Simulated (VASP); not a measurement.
# Pr3Br2 (Pm-3m) in VASP: a series of runs

Runs on Pr3Br2. Level: PBE. Tasks: single point, relaxation of cell and atoms.

Everything below comes from runs of VASP 6.6.1. Logs are shortened: lines on timing, memory, paths and dates and some standing lists are left out, and cuts for length are marked.

## (1) The cell of the first run

It takes space group Pm-3m (No. 221, cubic). The conventional cell has a = 4.721 Å, b = 4.721 Å, c = 4.721 Å, α = 90.00°, β = 90.00°, γ = 90.00°. Pr (site symmetry 4/mmm) has 2 Br at 2.36 Å within 3.1 Å. Within 4.4 Å of Br (site symmetry m-3m) lie 12 Pr at 3.34 Å and 8 Br at 4.09 Å. Br (site symmetry m-3m) has 6 Pr at 2.36 Å within 3.1 Å.

The cell was built from a structure type or drawn by symmetry, and may not be a known phase.

## (2) Single point, PBE

INCAR reads:

```
SYSTEM = Pr3Br2
PREC = Accurate
ENCUT = 500
EDIFF = 1E-6
ISMEAR = 0
SIGMA = 0.1
LREAL = .FALSE.
LASPH = .TRUE.
NELM = 200
ALGO = Normal
ISIF = 2
LWAVE = .FALSE.
LCHARG = .FALSE.
GGA = PE
NBANDS = 32
GGA_COMPAT = .FALSE.
LMAXMIX = 6
```

KPOINTS reads:

```
Automatic mesh
0
G
  4 4 4
  0 0 0
```

POSCAR reads:

```
Pr3Br2
1.0
    4.7208912500      0.0000000000      0.0000000000
    0.0000000000      4.7208912500      0.0000000000
    0.0000000000      0.0000000000      4.7208912500
Pr Br
3 2
Direct
    0.0000000000      0.5000000000      0.5000000000
    0.5000000000      0.0000000000      0.5000000000
    0.5000000000      0.5000000000      0.0000000000
    0.0000000000      0.0000000000      0.0000000000
    0.5000000000      0.5000000000      0.5000000000
```

Potentials or basis: VASP PAW PBE potentials, release 64 (Pr_3, Br), 4f in core.

Launch:

```sh
> cat potpaw_PBE.64/Pr_3/POTCAR potpaw_PBE.64/Br/POTCAR > POTCAR
> mpirun -np 1 vasp_std > vasp.out
```

OUTCAR:

```text
SYSTEM = Pr3Br2
   PREC = Accurate
   ENCUT = 500
   EDIFF = 1E-6
   ISMEAR = 0
   LREAL = .FALSE.
   LASPH = .TRUE.
   NELM = 200
   ISIF = 2
   GGA = PE

 ion  position               nearest neighbor table
   1  0.000  0.500  0.500-   5 2.36   5 2.36   4 3.34   2 3.34   3 3.34   4 3.34   2 3.34   4 3.34
                             4 3.34   2 3.34   3 3.34   3 3.34   3 3.34   2 3.34
   2  0.500  0.000  0.500-   5 2.36   5 2.36   4 3.34   1 3.34   3 3.34   4 3.34   1 3.34   3 3.34
                             3 3.34   3 3.34   1 3.34   4 3.34   4 3.34   1 3.34
   3  0.500  0.500  0.000-   5 2.36   5 2.36   4 3.34   1 3.34   1 3.34   2 3.34   2 3.34   2 3.34
                             4 3.34   2 3.34   1 3.34   4 3.34   1 3.34   4 3.34
   4  0.000  0.000  0.000-   1 3.34   2 3.34   3 3.34   1 3.34   2 3.34   1 3.34   3 3.34   1 3.34
                             2 3.34   3 3.34   2 3.34   3 3.34
   5  0.500  0.500  0.500-   1 2.36   2 2.36   3 2.36   3 2.36   2 2.36   1 2.36

  LATTYP: Found a simple cubic cell.
 ALAT       =     4.7208912500

  Lattice vectors:

 A1 = (   4.7208912500,   0.0000000000,   0.0000000000)
 A2 = (   0.0000000000,   4.7208912500,   0.0000000000)
 A3 = (   0.0000000000,   0.0000000000,   4.7208912500)

Analysis of symmetry for initial positions (statically):
=====================================================================
 Subroutine PRICEL returns:
 Original cell was already a primitive cell.

 Routine SETGRP: Setting up the symmetry group for a
 simple cubic supercell.

 Subroutine GETGRP returns: Found 48 space group operations
 (whereof 48 operations were pure point group operations)
 out of a pool of 48 trial point group operations.

The static configuration has the point symmetry O_h .

Analysis of symmetry for dynamics (positions and initial velocities):
=====================================================================
 Subroutine PRICEL returns:
 Original cell was already a primitive cell.

 Routine SETGRP: Setting up the symmetry group for a
 simple cubic supercell.

 Subroutine GETGRP returns: Found 48 space group operations
 (whereof 48 operations were pure point group operations)
 out of a pool of 48 trial point group operations.

The dynamic configuration has the point symmetry O_h .

 Subroutine INISYM returns: Found 48 space group operations
 (whereof 48 operations are pure point group operations),
 and found     1 'primitive' translations

----------------------------------------------------------------------------------------

                                     Primitive cell

  volume of cell :     105.2136

  direct lattice vectors                    reciprocal lattice vectors
     4.720891250  0.000000000  0.000000000     0.211824409  0.000000000  0.000000000
     0.000000000  4.720891250  0.000000000     0.000000000  0.211824409  0.000000000
     0.000000000  0.000000000  4.720891250     0.000000000  0.000000000  0.211824409

  length of vectors
     4.720891250  4.720891250  4.720891250     0.211824409  0.211824409  0.211824409

  position of ions in fractional coordinates (direct lattice)
     0.000000000  0.500000000  0.500000000
     0.500000000  0.000000000  0.500000000
     0.500000000  0.500000000  0.000000000
     0.000000000  0.000000000  0.000000000
     0.500000000  0.500000000  0.500000000

  ion indices of the primitive-cell ions
   primitive index   ion index
                 1           1
                 2           2
                 3           3
                 4           4
                 5           5

----------------------------------------------------------------------------------------

 KPOINTS: Automatic mesh

Automatic generation of k-mesh.
 Grid dimensions read from file:
 generate k-points for:    4    4    4

 Generating k-lattice:

  Cartesian coordinates                     Fractional coordinates (reciprocal lattice)
     0.052956102  0.000000000  0.000000000     0.250000000  0.000000000  0.000000000
     0.000000000  0.052956102  0.000000000     0.000000000  0.250000000  0.000000000
     0.000000000  0.000000000  0.052956102     0.000000000  0.000000000  0.250000000

  Length of vectors
     0.052956102  0.052956102  0.052956102

  Shift w.r.t. Gamma in fractional coordinates (k-lattice)
     0.000000000  0.000000000  0.000000000

 Subroutine IBZKPT returns following result:
 ===========================================

 Found     10 irreducible k-points:

 Following reciprocal coordinates:
            Coordinates               Weight
  0.000000  0.000000  0.000000      1.000000
  0.250000  0.000000  0.000000      6.000000
  0.500000  0.000000  0.000000      3.000000
  0.250000  0.250000  0.000000     12.000000
  0.500000  0.250000  0.000000     12.000000
  0.500000  0.500000  0.000000      3.000000
  0.250000  0.250000  0.250000      8.000000
  0.500000  0.250000  0.250000     12.000000
  0.500000  0.500000  0.250000      6.000000
  0.500000  0.500000  0.500000      1.000000
   k-points           NKPTS =     10   k-points in BZ     NKDIM =     10   number of bands    NBANDS=     32
   number of dos      NEDOS =    301   number of ions     NIONS =      5
   total plane-waves  NPLWV =  46656
   dimension x,y,z NGX =    36 NGY =   36 NGZ =   36
   dimension x,y,z NGXF=    72 NGYF=   72 NGZF=   72
   ions per type =               3   2
   NGX,Y,Z   is equivalent  to a cutoff of  12.68, 12.68, 12.68 a.u.
   NGXF,Y,Z  is equivalent  to a cutoff of  25.35, 25.35, 25.35 a.u.
 SYSTEM =  Pr3Br2
   PREC   = accura    normal or accurate (medium, high low for compatibility)
   ISTART =      0    job   : 0-new  1-cont  2-samecut
   ICHARG =      2    charge: 1-file 2-atom 10-const
   ISPIN  =      1    spin polarized calculation?
   LNONCOLLINEAR =      F non collinear calculations
   LSORBIT =      F    spin-orbit coupling
   LASPH  =      T    aspherical Exc in radial PAW
   ENCUT  =  500.0 eV  36.75 Ry    6.06 a.u.   8.61  8.61  8.61*2*pi/ulx,y,z
   NELM   =    200;   NELMIN=  2; NELMDL= -5     # of ELM steps
   EDIFF  = 0.1E-05   stopping-criterion for ELM
   LREAL  =      F    real-space projection
   EDIFFG = 0.1E-04   stopping-criterion for IOM
   NSW    =      0    number of steps for IOM
   IBRION =     -1    ionic relax: 0-MD 1-quasi-New 2-CG
   NFREE  =      0    steps in history (QN), initial steepest desc. (CG)
   ISIF   =      2    stress and relaxation
   ISYM   =      2    0-nonsym 1-usesym 2-fastsym
   POTIM  = 0.5000    time-step for ionic-motion
   TEBEG  =    0.0;   TEEND  =   0.0 temperature during run
   PSTRESS=    0.0 pullay stress
   NELECT =      47.0000    total number of electrons
   NUPDOWN=      -1.0000    fix difference up-down
   EMIN   =  10.00;   EMAX   =-10.00  energy-range for DOS
   EFERMI =   0.00;   METHOD = LEGACY
   ISMEAR =     0;   SIGMA  =   0.10  broadening in eV -4-tet -1-fermi 0-gaus
   EFERMI_NEDOS =   21; number of points for ismear=-14 and -15
   IALGO  =     38    algorithm
   IMIX   =      4    mixing-type and parameters
     AMIX     =   0.40;   BMIX     =  1.00
     AMIX_MAG =   1.60;   BMIX_MAG =  1.00
  volume/ion in A,a.u.               =      21.04       142.00
  Fermi-wavevector in a.u.,A,eV,Ry     =   1.251459  2.364915 21.308775  1.566151
  Thomas-Fermi vector in A             =   2.385406
   LORBIT       =      0    0 simple, 1 ext, 2 COOP (PROOUT), +10 PAW based schemes
   GGA     = PE    functional components
   LHFCALC =     F    Hartree Fock is set to
   AEXX    =    0.0000 exact exchange contribution
   IVDW    =     0    specifies the selected vdW correction
   LEPSILON=     F    determine dielectric tensor
   LRPA    =     F    only Hartree local field effects (RPA)
 non-spin polarized calculation
 Gauss-broadening in eV      SIGMA  =   0.10
  energy-cutoff  :      500.00
  volume of cell :      105.21
 maximum number of plane-waves:      2721
 NGX is ok and might be reduce to    36
   NGX = 17   NGY = 17   NGZ = 17

 number of electron      47.0000003 magnetization

 Free energy of the ion-electron system (eV)
  ---------------------------------------------------
  ext. energy  EPLUGINS =         0.00000000
  ---------------------------------------------------
  free energy    TOTEN  =        -8.64341668 eV

  energy without entropy =       -8.60922368  energy(sigma->0) =       -8.62632018

 E-fermi :   7.4972     XC(G=0): -11.2484

 val. band max:        7.4645987488   @ k =   0.5000   0.5000   0.2500
 cond. band min:       7.6023217216   @ k =   0.5000   0.0000   0.0000
 fundamental gap:      0.1377229728
 Fermi energy:         7.4971656675

 k-point     1 :       0.0000    0.0000    0.0000
  band No.  band energies     occupation
      1     -29.1026      2.00000
      2     -28.4096      2.00000
      3     -28.4096      2.00000
      4     -12.9783      2.00000
      5     -12.9783      2.00000
      6     -12.9783      2.00000
[... 24 lines left out ...]
     31       9.9605      0.00000
     32      15.0743      0.00000

 k-point     2 :       0.2500    0.0000    0.0000
  band No.  band energies     occupation
      1     -29.0178      2.00000
      2     -28.4949      2.00000
      3     -28.4084      2.00000
      4     -14.1136      2.00000
      5     -12.8788      2.00000
      6     -12.8788      2.00000
[... 24 lines left out ...]
     31      11.5923      0.00000
     32      12.7329      0.00000
[... 243 lines left out ...]
     31      11.4231      0.00000
     32      12.3297      0.00000

 k-point    10 :       0.5000    0.5000    0.5000
  band No.  band energies     occupation
      1     -28.6209      2.00000
      2     -28.6209      2.00000
      3     -28.6209      2.00000
      4     -16.9368      2.00000
      5     -11.6175      2.00000
      6     -11.6175      2.00000
[... 24 lines left out ...]
     31      13.4186      0.00000
     32      13.4186      0.00000

------------------------ aborting loop because EDIFF is reached ----------------------------------------

  FORCE on cell =-STRESS in cart. coord.  units (eV):
  Direction    XX          YY          ZZ          XY          YZ          ZX
  --------------------------------------------------------------------------------------
  -------------------------------------------------------------------------------------
  Total       44.7022096     44.7022096     44.7022096      0.0000000      0.0000000     -0.0000000
  in kB      680.7185482    680.7185482    680.7185482      0.0000000      0.0000000     -0.0000000
  external PRESSURE =     680.7185482 kB  Pullay stress =       0.0000000 kB

 VOLUME and BASIS-vectors are now :
 -----------------------------------------------------------------------------
  energy-cutoff  :      500.00
  volume of cell :      105.21
      direct lattice vectors                 reciprocal lattice vectors
     4.720891250  0.000000000  0.000000000     0.211824409  0.000000000  0.000000000
     0.000000000  4.720891250  0.000000000     0.000000000  0.211824409  0.000000000
     0.000000000  0.000000000  4.720891250     0.000000000  0.000000000  0.211824409

 POSITION                                       TOTAL-FORCE (eV/Angst)
 -----------------------------------------------------------------------------------
      0.00000      2.36045      2.36045         0.000000      0.000000      0.000000
      2.36045      0.00000      2.36045         0.000000      0.000000      0.000000
      2.36045      2.36045      0.00000         0.000000      0.000000      0.000000
      0.00000      0.00000      0.00000         0.000000      0.000000      0.000000
      2.36045      2.36045      2.36045         0.000000      0.000000      0.000000
 -----------------------------------------------------------------------------------
    total drift:                                0.000000      0.000000      0.000000

  FREE ENERGIE OF THE ION-ELECTRON SYSTEM (eV)
  ---------------------------------------------------
  free  energy   TOTEN  =        -8.6434166831 eV

  energy  without entropy=       -8.6092236819  energy(sigma->0) =       -8.62632018
```

Run time: 44 s. Hardware: 1 thread of Intel Xeon Platinum 8488C (Sapphire Rapids), shared host; peak memory 0.21 GiB.

What came out:

| Quantity | Value |
| --- | --- |
| Free energy | -8.6434 eV |
| Pressure | 68.1 GPa |
| Band gap on the k mesh | zero (an odd number of electrons rules out a gap without spin polarisation) |

Levels at points of the mesh, in eV from the Fermi level:
| k point | band 20 | band 21 | band 22 | band 23 | band 24 | band 25 | band 26 | band 27 |
| --- | --- | --- | --- | --- | --- | --- | --- | --- |
| (0.00, 0.00, 0.00) | -3.21 | -3.11 | -3.11 | -3.11 | -2.12 | -2.12 | -1.47 | 2.31 |
| (0.50, 0.00, 0.00) | -3.82 | -2.80 | -0.10 | 0.11 | 0.11 | 0.15 | 0.46 | 0.80 |
| (0.50, 0.50, 0.00) | -4.45 | -0.08 | -0.08 | 0.53 | 0.53 | 1.31 | 1.66 | 2.64 |
| (0.50, 0.50, 0.50) | -5.59 | -0.67 | -0.37 | -0.37 | -0.37 | 0.63 | 0.63 | 0.63 |

Caveat: the cell stands under pressure; spin-orbit coupling is left out, which moves the levels of the heavy elements; the 4f electrons are frozen in the core, so they carry no moment and show no levels; an odd number of electrons without spin polarisation forces a metal; a magnetic or distorted state may lie lower; the run has no spin polarisation.

(Part 1 of 3 ends here.)

The gap in the log of VASP goes by the Fermi energy; the results here count the filled bands.